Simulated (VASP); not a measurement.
All values below come from PBEsol GGA with spin-orbit coupling, VASP's PBE PAW potentials (set 64) (plane waves; VASP 6.6.1).

A VASP calculation is set up with these files.

KPOINTS_OPT:
```
k-points along high-symmetry lines
8
Line-mode
Reciprocal
  0.000000   0.000000   0.000000 ! GAMMA
  0.000000   0.500000   0.000000 ! X

  0.000000   0.500000   0.000000 ! X
  0.500000   0.500000   0.000000 ! M

  0.500000   0.500000   0.000000 ! M
  0.000000   0.000000   0.000000 ! GAMMA

  0.000000   0.000000   0.000000 ! GAMMA
  0.500000   0.500000   0.500000 ! R

  0.500000   0.500000   0.500000 ! R
  0.000000   0.500000   0.000000 ! X

  0.500000   0.500000   0.500000 ! R
  0.500000   0.500000   0.000000 ! M
```

**POSCAR**
```
PbTiO3
3.9226410
  0.9999999943   0.0000000000   0.0000000000
  0.0000000000   0.9999999943   0.0000000000
  0.0000000000   0.0000000000   0.9999999943
Ti Pb O
1 1 3
Direct
  0.5000000000   0.5000000000   0.5000000000
  0.0000000000   0.0000000000   0.0000000000
  0.5000000000   0.0000000000   0.5000000000
  0.0000000000   0.5000000000   0.5000000000
  0.5000000000   0.5000000000   0.0000000000
```

### INCAR
```
LREAL = .FALSE.   # projection in real space or not
GGA = PS   # PBEsol
LWAVE = .FALSE.
EDIFF = 1E-6   # SCF stop (eV)
PREC = Accurate
GGA_COMPAT = .FALSE.
SYSTEM = PbTiO3
ALGO = Normal   # blocked Davidson
ENCUT = 520
LSORBIT = .TRUE.
LASPH = .TRUE.   # aspherical one-centre terms
SIGMA = 0.05   # width (eV)
LMAXMIX = 4   # l cut-off of mixed one-centre charges
LCHARG = .FALSE.
NELM = 100   # most electronic steps
MAGMOM = 0 0 0 0 0 0 0 0 0 0 0 0 0 0 0
ISMEAR = 0   # Gaussian
```

File KPOINTS:
```
kpoints
0
G
5 5 5
0 0 0
```

POTCAR, in this order: Ti_sv Pb_d O (PBE.64 set). Program: vasp_ncl.

What does the run give for the energy per atom (σ→0), band gap (over mesh and band path)?

```
Quantity                                    Result
----------------------------------  --------------
energy per atom (σ→0)               -8.010 eV/atom
band gap (over mesh and band path)         1.53 eV
```

File OSZICAR:
```
...
DAV:  15    -0.400504406296E+02    0.49392E-05   -0.23225E-05  1428   0.771E-02    0.391E-03
DAV:  16    -0.400504407157E+02   -0.86079E-07   -0.46001E-06  1260   0.221E-02
   1 F= -.40050441E+02 E0= -.40050441E+02  d E =-.498761E-31  mag=    -0.0000    -0.0000     0.0000
       N       E                     dE             ncg
       N       E                     dE             ncg
       N       E                     dE             ncg
       N       E                     dE             ncg
       N       E                     dE             ncg
```

The compound is PbTiO3 in the cubic perovskite structure, the ideal cubic form; the compound distorts at low or room temperature. It was relaxed first.
